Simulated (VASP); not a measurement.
These are exact exchange on PBE orbitals, VASP's PBE PAW potentials (set 64) (plane waves; VASP) values and carry that method's errors.

VASP ran on this input.

### INCAR
```
! general
SYSTEM   = C
PREC     = Normal
ENCUT    = 500
LREAL    = .FALSE.
LASPH    = .TRUE.   ! aspherical one-centre terms
ISYM     = 3

! electronic loop
EDIFF    = 1E-8   ! SCF stop (eV)
NELM     = 1
ALGO     = Eigenval

! smearing
ISMEAR   = -1   ! Fermi-Dirac
SIGMA    = 0.1   ! width (eV)

! functional
GGA      = PE   ! PBE
AGGAC    = 0.0
ALDAC    = 0.0
LHFCALC  = .TRUE.
AEXX     = 1.0
PRECFOCK = Normal

! output
LWAVE    = .FALSE.
LCHARG   = .FALSE.
```

KPOINTS:
```
Automatic mesh
0
G
  6 6 2
```

File POSCAR:
```
C
1
    1.2300000000    -2.1304220000     0.0000000000
    1.2300000000     2.1304220000     0.0000000000
    0.0000000000     0.0000000000     9.0585000000
C
4
Direct
  0.0000000000   0.0000000000   0.2500000000
  0.0000000000   0.0000000000   0.7500000000
  0.3333330000   0.6666670000   0.2500000000
  0.6666670000   0.3333330000   0.7500000000
```

POTCAR, in this order: C_GW_new (PBE.64 set). Program: vasp_std. Read from the step before: WAVECAR.

Output of the run:

File OSZICAR:
```
       N       E                     dE             d eps       ncg     rms          rms(c)
EIG:   1    -0.609209370876E+02   -0.60921E+02    0.00000E+00     0   0.000E+00
   1 F= -.60920937E+02 E0= -.60905955E+02  d E =-.299647E-01
```

File OUTCAR:
```
------------------------ aborting loop because EDIFF is reached ----------------------------------------
  volume of cell :       47.47
      direct lattice vectors                 reciprocal lattice vectors
     1.230000000 -2.130422000  0.000000000     0.406504065 -0.234695286  0.000000000
     1.230000000  2.130422000  0.000000000     0.406504065  0.234695286  0.000000000
     0.000000000  0.000000000  9.058500000     0.000000000  0.000000000  0.110393553
 POSITION                                       TOTAL-FORCE (eV/Angst)
 -----------------------------------------------------------------------------------
      0.00000      0.00000      2.26463         0.000000     -0.000000      0.000000
      0.00000      0.00000      6.79387        -0.000000      0.000000     -0.000000
      1.23000      0.71014      2.26463        -0.000000      0.000000      0.000000
      1.23000     -0.71014      6.79387         0.000000      0.000000     -0.000000
 -----------------------------------------------------------------------------------
    total drift:                                0.000001      0.000001      0.000000
  FREE ENERGIE OF THE ION-ELECTRON SYSTEM (eV)
  ---------------------------------------------------
  free  energy   TOTEN  =       -60.9209370876 eV

  energy  without entropy=      -60.8909724079  energy(sigma->0) =      -60.90595475

  exchange ACFDT corr.  =        -0.20796121  see jH, gK, PRB 81, 115126
```
(Selected blocks of OUTCAR.)

The energy holds exact exchange only, with no correlation energy.

The compound is C in the graphite structure. This cell is one point of a scan of the layer spacing, with c at 1.35 of its reference value and the layers themselves held fixed. The k-mesh is coarse (spacing up to 0.49 per Å, 2π included), so the numbers may not be converged in it.
